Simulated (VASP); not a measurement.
VASP runs on GePd (space group Pnma) share one base input (PBEsol GGA, plane waves, VASP's PBE PAW potentials (set 64)) and change the settings named in each case.

### INCAR
```
SYSTEM = GePd
PREC = Accurate
ENCUT = 300
EDIFF = 1E-6
NELM = 100
ALGO = Normal
LREAL = .FALSE.
LASPH = .TRUE.
ISMEAR = 0
SIGMA = 0.272
GGA = PS
LMAXMIX = 4
LWAVE = .FALSE.
LCHARG = .FALSE.
ISIF = 2
```

POSCAR:
```
GePd
1.0
  5.7835700000   0.0000000000   0.0000000000
  0.0000000000   3.5492600000   0.0000000000
  0.0000000000   0.0000000000   6.2961500000
Ge Pd
4 4
Cart
  4.7112961220   2.6619450000   3.6379784315
  1.0722738780   0.8873150000   2.6581715685
  3.9640588780   0.8873150000   0.4899034315
  1.8195111220   2.6619450000   5.8062465685
  5.7617081054   2.6619450000   1.2025016885
  0.0218618946   0.8873150000   5.0936483115
  2.9136468946   0.8873150000   4.3505766885
  2.8699231054   2.6619450000   1.9455733115
```

File KPOINTS:
```
Regular mesh
0
gamma
 3 5 3
0 0 0
```

POTCAR, in this order: Ge_d Pd (PBE.64 set). Program: vasp_std.

| change | E(σ→0) (eV/atom) | pressure (GPa) | largest force (eV/Å) | −TS (eV) |
|---|---|---|---|---|
| base run | -5.9614 | -3.68 | 0.107 | -0.0644 |
| GGA removed, POTCAR Ge_d Pd (LDA.64 set) | -6.3518 | -7.13 | 0.176 | -0.0646 |
| GGA_COMPAT = .FALSE., LNONCOLLINEAR = .TRUE., LSORBIT = .TRUE., MAGMOM = 0.0 0.0 0.0 0.0 0.0 0.0 0.0 0.0 0.0 0.0 0.0 0.0 0.0 0.0 0.0 0.0 0.0 0.0 0.0 0.0 0.0 0.0 0.0 0.0, program vasp_ncl | -5.9821 | -3.70 | 0.107 | -0.0651 |
| KPOINTS 2×3×2 Γ-centred mesh | -5.9500 | -4.02 | 0.231 | -0.1046 |
 Energies of different potentials or functionals have different zeros.

The structure comes from a computed database's GePd entry (Pnma); how it stands against other phases isn't given here. The cell was not relaxed at this level, forces remain on its atoms.
